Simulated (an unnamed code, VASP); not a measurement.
**Cross-check of GeN between VASP and the unnamed code**

One calculation is typed for both programs; each brings its own data sets. How far apart do they land? The cell is generated by rule, not measured, and may not be a known phase. The cell is taken from a series of runs on this material, whose earlier steps may have relaxed, scaled, displaced or heated it; both programs get it as it stands.

Method: plane waves, with VASP 6.6.1 beside it; PBE, in the unnamed code.

The structure was built from a prototype and need not be the compound's stable phase.

## (1) Set-up

It takes space group Fm-3m (No. 225, cubic). The conventional cell has a = 4.511 Å, b = 4.511 Å, c = 4.511 Å, α = 90.00°, β = 90.00°, γ = 90.00°. Ge has 6 N at 2.26 Å nearest. N has 6 Ge at 2.26 Å nearest. Farther neighbours and most contacts between anions are not listed.

## (2) the unnamed code: zone-centre phonons, PBE

The unnamed code runs on its default PAW (the set named soft_2) files.

Second derivatives magnify differences that forces hide, and they need a tight electronic threshold.

The input, input.yaml:

```yaml
crystal:
  lattice:
    - [0.0, 2.2554021816, 2.2554021816]
    - [2.2554021816, 0.0, 2.2554021816]
    - [2.2554021816, 2.2554021816, 0.0]
  atoms:
    - { symbol: Ge, position: [0.0, 0.0, 0.0] }
    - { symbol: "N", position: [0.5, 0.5, 0.5] }
kpoints:
  mp_grid: { grid: [16, 16, 16] }
hamiltonian:
  xc: pbe
scf:
  occupations: { method: methfessel_paxton, width: 0.15 }
output:
  eigenvalues: true
phonons:
  method: dfpt
  qmesh: [4, 4, 4]
  temperatures: { t_max: 1000, t_step: 50 }
  qpath:
    path:
      - [[0.0, 0.0, 0.0], [0.5, 0.0, 0.5], [0.625, 0.25, 0.625]]
      - [[0.375, 0.375, 0.75], [0.0, 0.0, 0.0], [0.5, 0.5, 0.5], [0.5, 0.25, 0.75], [0.5, 0.0, 0.5]]
    npoints: 10
```

Run with:

```sh
$ dft run input.yaml --threads 4 --pin off --max-ram 8192MiB --backend cpu --events-out ev --progress --plain --runs-dir out
```

Numbers of over 12 decimals in the logs are rounded to 6 here.

What it wrote:

```text
Engine: dft, aarch64-unknown-linux-gnu
Pseudopotentials: kind: paw
Pseudopotential: Ge, paw, valence charge 14, recommended cutoff 420 eV (normal), Ge.paw
Pseudopotential: N, paw, valence charge 5, recommended cutoff 420 eV (normal), N.paw
Functional definition: PBE
  parameter kappa = 0.804
  parameter beta = 0.066725
  exchange = pbe_x(kappa = kappa, mu = beta*pi^2/3)
  correlation = pbe_c(beta = beta)
Crystal: 2 atoms, lattice volume = 22.946 Å³
Basis set: ecut = 420 eV, 459 PW (Γ), exchange–correlation on 48×48×48 points (8 copies of the dense FFT grid, shifted against one another)
Bands: 14, of which v1, the nominal top of the filled ones, is band 10 counted from 1 (9 counted from 0)
Symmetry: 48 space group operations
k-points: 145 of 4096
Non-local potential: Ge, projectors of the file, l = 0: 2, l = 1: 2, l = 2: 3, l = 3: 1
Non-local potential: N, projectors of the file, l = 0: 2, l = 1: 2, l = 2: 1
PAW form: soft (Blöchl's): semilocal exchange-correlation on the pseudo side does not see the compensation charge
PAW one-centre angular grid: Ge, 590 points (default); XC on 64 Gauss nodes
PAW one-centre angular grid: N, 110 points (default); XC on 64 Gauss nodes
Initial density: superposition of atomic densities (neutral atoms: chi_scale 0, normalization atom), corrected by the library's trained network
Initial wavefunctions: pseudopotential atomic-orbital guess
Functional: x = pbe(κ = 0.804, μ = 0.219515), c = pbe(β = 0.066725)
SCF iter   1: F=—  HF=-4677.623578 eV  |F-HF|=—  |Δ(HF+E_count)|=         —  Δρ=3.56e-3  dr2=3.16e-3  ethr=1.77e-3  ⟨swp⟩=5.0  Hψ=9433  notcnv=0
preconditioner: auto → none  [metal: Δε(μ)=0.038 eV  Ē_g=22.943 eV  σ=0.150 eV  W_gap=0.21  n_scr=8 (ndim 8)  ℏωp=33.8 eV  f_vac=0.000  D(μ)=0.69/eV (n_scr^D=0)  sad-step TF]
SCF iter   2: F=—  HF=-4677.623135 eV  |F-HF|=—  |Δ(HF+E_count)|=   4.43e-4  S|Δr|=    0.00e0  Δρ=2.64e-3  dr2=1.71e-3  ethr=1.67e-5  ⟨swp⟩=1.8  Hψ=4079  notcnv=0
SCF iter   3: F=—  HF=-4677.622916 eV  |F-HF|=—  |Δ(HF+E_count)|=   2.19e-4  S|Δr|=    0.00e0  Δρ=9.30e-4  dr2=1.50e-4  ethr=9.02e-6  ⟨swp⟩=2.1  Hψ=3124  notcnv=0
SCF iter   4: F=—  HF=-4677.622770 eV  |F-HF|=—  |Δ(HF+E_count)|=   1.46e-4  S|Δr|=    0.00e0  Δρ=3.57e-4  dr2=1.01e-5  ethr=7.92e-7  ⟨swp⟩=2.1  Hψ=3283  notcnv=0
SCF iter   5: F=—  HF=-4677.622768 eV  |F-HF|=—  |Δ(HF+E_count)|=   1.46e-6  S|Δr|=    0.00e0  Δρ=1.27e-4  dr2=1.68e-6  ethr=5.32e-8  ⟨swp⟩=2.0  Hψ=3379  notcnv=0
SCF iter   6: F=—  HF=-4677.622767 eV  |F-HF|=—  |Δ(HF+E_count)|=   1.82e-6  S|Δr|=    0.00e0  Δρ=4.27e-5  dr2=1.88e-7  ethr=8.83e-9  ⟨swp⟩=2.0  Hψ=2744  notcnv=0
SCF iter   7: F=—  HF=-4677.622766 eV  |F-HF|=—  |Δ(HF+E_count)|=   2.05e-7  S|Δr|=    0.00e0  Δρ=6.83e-6  dr2=4.28e-9  ethr=9.88e-10  ⟨swp⟩=2.0  Hψ=3309  notcnv=0
SCF iter   8: F=—  HF=-4677.622766 eV  |F-HF|=—  |Δ(HF+E_count)|=   5.31e-9  S|Δr|=    0.00e0  Δρ=8.49e-7  dr2=6.87e-11  ethr=2.25e-11  ⟨swp⟩=2.0  Hψ=3255  notcnv=0
SCF iter   9: F=-4677.622766 eV  HF=-4677.622766 eV  |F-HF|=9.09e-13  |Δ(HF+E_count)|=  7.37e-11  S|Δr|=    0.00e0  Δρ=2.64e-8  dr2=5.28e-14  ethr=1.00e-12  ⟨swp⟩=5.3  Hψ=8215  notcnv=0
SCF 1 converged in 9 iterations: F = -4677.622766 eV  dr2 = 5.28e-14
  greatest PAW one-centre occupation: 0.999 electrons in one spin orbital (limit 2), on the Ge atom at site 0 (counted from 0), in its partial waves of l = 2
phonons: the bands overlap, so this run is a metal and interpolates without the dipole-dipole term. If the crystal is really an insulator or semiconductor, its LO-TO splitting is missing
NSCF: frozen V_eff on 145 k-points
NSCF: frozen V_eff on 349 k-points
DFPT response loops at q = (0, 0, 0) (fractional): preconditioner auto → Kerker (q_TF=auto, 2.644 Å⁻¹) (partly filled bands, converged f_vac=0.000); β = 1.00, the filter's whole step (`scf.mixing.beta` (0.50) is not read by the response loops under this deck's `scf.mixing.preconditioner`; to damp them name `kerker` or `kerker_dos`, under which they read `scf.mixing.beta`, and type it under 1.00, their step now; both keys bind the ground state too); Broyden in place of MSR1
NSCF: frozen V_eff on 4352 k-points
DFPT response loops at q = (0, 0, 0.25) (fractional): mixed as the last ones told, above
NSCF: frozen V_eff on 2196 k-points
DFPT response loops at q = (0, 0, -0.5) (fractional): mixed as the last ones told, above
NSCF: frozen V_eff on 2320 k-points
DFPT response loops at q = (0, 0.25, 0.25) (fractional): mixed as the last ones told, above
NSCF: frozen V_eff on 8192 k-points
DFPT response loops at q = (0, 0.25, -0.5) (fractional): mixed as the last ones told, above
NSCF: frozen V_eff on 4352 k-points
DFPT response loops at q = (0, 0.25, -0.25) (fractional): mixed as the last ones told, above
NSCF: frozen V_eff on 1242 k-points
DFPT response loops at q = (0, -0.5, -0.5) (fractional): mixed as the last ones told, above
NSCF: frozen V_eff on 2320 k-points
DFPT response loops at q = (0.25, -0.5, -0.25) (fractional): mixed as the last ones told, above
SCF converged after 9 iterations
Stability not checked: this state was not tested for a lower state beside it, because cold or Methfessel-Paxton smearing, or corrected tetrahedra, fill the levels in a way that the test cannot read (fill_not_monotonic; see scf.lower_state_search)
Free energy (F): -4677.622766 eV
Harris-Foulkes:  -4677.622766 eV  (|F-HF|=9.09e-13)
Internal energy: -4677.622744 eV  (E = F + TS)
E sigma→0 (E₀):  -4677.622761 eV
Entropy (-TS):   -0.000023 eV (-0.011 meV/atom)
Fermi energy:    12.922362 eV
--- Per-component energies (eV) ---
  E_band       = -77.121413
  E_kinetic    = 237.769894
  E_local      = -2165.256186  (includes V_loc(G=0)·N_el)
  E_nonlocal   = 462.480565
  E_hartree    = 927.220724
  E_xc         = -135.236368
  E_vxc        = -140.406881  (∫ρ·V_xc dr)
  E_paw        = -2143.807759  (= ΣΔE_a)
  E_vpaw       = -326.150414  (= ΣTr[D̂ρ^β])
  E_aug_tail   = 0.000148  (compensation charges beyond the density's cutoff)
  E_ewald      = -1860.793763
  E_smearing   = -0.000023  (= −TS)
  E_closure    = 0.000000  (closes the sum)
  Σ components = -4677.622766   (vs F -4677.622766, Δ=0.00e0)
--- Band table (eV; the first three rows and the last of 145) ---
  k-point 0: bands = [... 6 lower, 9.3435, 10.2215, 10.2215, 10.2215, 21.4441, 21.4441, 21.4441, 23.3339]
  k-point 1: bands = [... 6 lower, 8.6166, 10.2205, 10.2205, 10.8627, 20.8230, 21.0849, 21.0849, 23.2748]
  k-point 2: bands = [... 6 lower, 7.5179, 10.2189, 10.2189, 11.6983, 19.6468, 20.2970, 20.2970, 23.1589]
  k-point 144: bands = [... 6 lower, 4.7366, 5.8701, 5.8701, 13.0793, 17.0631, 19.2727, 19.2727, 25.5944]
--- Phonons (Γ-DFPT): 2 representative perturbations + reference (Σ response iterations 7) ---
  ASR residual: 1.168e-6 → 0.000e0 eV/Å²; symmetrization residual: 3.522e-6 eV/Å²
  ASR residual per site (eV/Å²): 1.17e-6 3.42e-7
  Γ frequencies (cm⁻¹): -217.93 -217.93 -217.93 0.00 0.00 0.00
--- Phonons (arbitrary-q DFPT): 8 irreducible q on the 4×4×4 mesh ---
  q = [0.0000, 0.0000, 0.0000] (star 1, of the zone-centre solve; hermiticity 3.43e-6, symmetrization 1.59e-12): -217.93 -217.93 -217.93 -0.00 0.00 0.00
  q = [0.0000, 0.0000, 0.2500] (star 8, 2 solved perturbations on 2176 of 4096 k-point pairs; hermiticity 1.16e-6, symmetrization 1.05e-12): -365.59 -6.08 -6.08 149.49 149.49 207.53
  q = [0.0000, 0.0000, -0.5000] (star 4, 2 solved perturbations on 1098 of 4096 k-point pairs; hermiticity 3.99e-14, symmetrization 3.09e-13): -330.87 102.76 102.76 280.96 280.96 302.94
  q = [0.0000, 0.2500, 0.2500] (star 6, 4 solved perturbations in 3616 linear systems a pass and spin channel, the states on 1160 of 4096 k-point pairs; hermiticity 3.42e-7, symmetrization 2.41e-13): -194.96 -194.96 138.51 138.51 154.59 297.58
  q = [0.0000, 0.2500, -0.5000] (star 24, 4 solved perturbations in 12544 linear systems a pass and spin channel, the states on 4096 of 4096 k-point pairs; hermiticity 2.89e-7, symmetrization 9.77e-14): -242.48 60.16 91.70 191.28 239.31 288.54
  q = [0.0000, 0.2500, -0.2500] (star 12, 4 solved perturbations in 6672 linear systems a pass and spin channel, the states on 2176 of 4096 k-point pairs; hermiticity 4.14e-7, symmetrization 2.28e-13): -166.44 -153.04 89.61 212.94 254.37 302.99
  q = [0.0000, -0.5000, -0.5000] (star 3, 4 solved perturbations in 1940 linear systems a pass and spin channel, the states on 621 of 4096 k-point pairs; hermiticity 2.97e-7, symmetrization 2.83e-13): -177.35 -177.35 92.50 188.81 188.81 326.09
  q = [0.2500, -0.5000, -0.2500] (star 6, 4 solved perturbations in 3498 linear systems a pass and spin channel, the states on 1160 of 4096 k-point pairs; hermiticity 4.29e-9, symmetrization 3.46e-13): -108.39 -108.39 169.72 186.71 257.45 257.45
  sum rule: each row above includes the acoustic sum rule's correction from the zone centre's row sums; it moved no ω² by more than (0.08 cm⁻¹)²
  mesh force constants: q→R imaginary residual 5.62e-18; ASR residual 1.168e-6 → 0.000e0 eV/Å²; symmetrization residual 3.553e-15 eV/Å²
  interpolated dispersion: 62 rows × 6 modes
  density of states and harmonic sums: on the 24×24×24 q-mesh, interpolated from the force constants of a 4×4×4 supercell (no non-analytic term)
  largest difference from the sums on the solved wave vectors: F 4.82e-3 eV, S 6.16e-6 and C_V 4.27e-6 eV/K
  zero-point energy: 0.050192 eV/cell   skipped modes (ω ≤ 0): 750, of them read as no rigid motion or as one in doubt: 747 (1.766e0 modes/cell left out, lowest -372.08 cm⁻¹)   left out of the sums: 2.94e-1 of the cell's modes: C_V's classical limit lies that fraction below 3 k_B per atom; for a crystal, a wire or a layer, F and S can be off by more, and a phonons.interpolated_qmesh denser along its periods is the remedy for the sampling
```

Run time: 3.9 min. Hardware: 4 threads of Arm Neoverse V2, shared host; peak memory 3.4 GiB.

(Part 1 of 2 ends here.)

[Lines on the potential files, build, host, timing and source positions are cut from VASP's logs without a mark.]

[Logs are printed without paths, hosts, clocks, repeated set-up lines and the standing remarks that a program may print on its own settings, such as how far it seeks lower states.]

[Hosts, paths, dates, database ids (printed as entryN), source tags and the programs' standing remarks are cut or masked in the printed files.]

[VASP runs that did not converge can be left out without a line of their own.]
